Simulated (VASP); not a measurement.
These are LDA (Ceperley-Alder, Perdew-Zunger), VASP's LDA PAW potentials (set 64) (plane waves; VASP 6.6.1) values and carry that method's errors.

The input files of a VASP run:

**POSCAR**
```
LiI
1
    0.0000000000     2.9024681097     2.9024681097
    2.9024681097    -0.0000000000     2.9024681097
    2.9024681097     2.9024681097     0.0000000000
Li I
1 1
Direct
  0.0000000000   1.0000000000   1.0000000000
  0.5000000000   0.5000000000   0.5000000000
```

### INCAR
```
SIGMA  =  0.05
IBRION  =  2   # conjugate gradients
LREAL  =  F   # projection in real space or not
PREC  =  Accurate
ISMEAR  =  0   # Gaussian
ALGO  =  Normal
EDIFFG  =  -0.01
NSW  =  60   # most ionic steps
NELM  =  100   # most electronic steps
ENCUT  =  520
LMAXMIX  =  4   # l cut-off of mixed one-centre charges
LCHARG  =  F
LWAVE  =  F
LASPH  =  T   # aspherical one-centre terms
EDIFF  =  1E-6   # SCF stop (eV)
SYSTEM  =  LiI
ISIF  =  3
```

**KPOINTS**
```
Automatic mesh
0
Gamma
7 7 7
0 0 0
```

POTCAR, in this order: Li_sv I (LDA.64 set). Program: vasp_std.

### Question
What will the output report for the number of irreducible k-points (NKPTS), number of bands (NBANDS), largest plane-wave count, number of space-group operations, FFT grid (NGX, NGY, NGZ)?

### Answer

```json
{
 "number of irreducible k-points (NKPTS)": "20",
 "number of bands (NBANDS)": "9",
 "largest_plane_wave_count": "1363",
 "number_of_space_group_operations": "48",
 "FFT grid (NGX, NGY, NGZ)": "32 × 32 × 32"
}
```

The compound is LiI in the rock salt structure. It was relaxed first, which changed the volume by -10 %. The start is the result of an earlier pass.
